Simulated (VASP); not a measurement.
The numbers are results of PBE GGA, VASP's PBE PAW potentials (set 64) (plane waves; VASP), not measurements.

A VASP calculation is set up with these files.

**INCAR**
```
# general
SYSTEM =V
PREC   =Accurate
ENCUT  =480
LREAL  =.FALSE.
LASPH  =.TRUE.

# electronic loop
EDIFF  =1E-7
NELM   =100
ALGO   =Normal
LMAXMIX=4

# smearing
ISMEAR =1
SIGMA  =0.1

# functional
GGA    =PE

# ions
ISIF   =2

# output
LWAVE  =.FALSE.
LCHARG =.FALSE.
```

**POSCAR**
```
V
1
   -1.4939674686     1.4864976313     1.4864976313
    1.4939674686    -1.4864976313     1.4864976313
    1.4939674686     1.4864976313    -1.4864976313
V
1
Direct
  0.0000000000   0.0000000000   0.0000000000
```

File KPOINTS:
```
Automatic mesh
0
Gamma
16 16 16
0 0 0
```

POTCAR, in this order: V_sv (PBE.64 set). Program: vasp_std.

Q: Predict the energy per atom (σ→0), pressure, band gap (on the k-mesh).

A: 
- energy per atom (σ→0): -8.984 eV/atom
- band gap (on the k-mesh): none (metal, semimetal or under 0.01 eV)
- pressure: 3.52 GPa

File OSZICAR:
```
...
DAV:   7    -0.899257693056E+01    0.18763E-01   -0.20564E-02  7040   0.204E+00    0.101E+00
DAV:   8    -0.898454915043E+01    0.80278E-02   -0.66285E-03  7028   0.142E+00    0.677E-02
DAV:   9    -0.898458221303E+01   -0.33063E-04   -0.83480E-05  7058   0.153E-01    0.322E-02
DAV:  10    -0.898458637599E+01   -0.41630E-05   -0.74970E-06  7022   0.332E-02    0.123E-03
DAV:  11    -0.898458705961E+01   -0.68362E-06   -0.61620E-08  3816   0.399E-03    0.690E-04
DAV:  12    -0.898458732001E+01   -0.26040E-06   -0.17976E-08  3514   0.243E-03    0.267E-04
DAV:  13    -0.898458737064E+01   -0.50632E-07   -0.35860E-09  3518   0.962E-04
   1 F= -.89845874E+01 E0= -.89843009E+01  d E =-.859360E-03
```

The compound is V in the bcc structure. This cell was strained or had an atom moved on purpose. The run is not spin-polarised, so no magnetic state was tried.
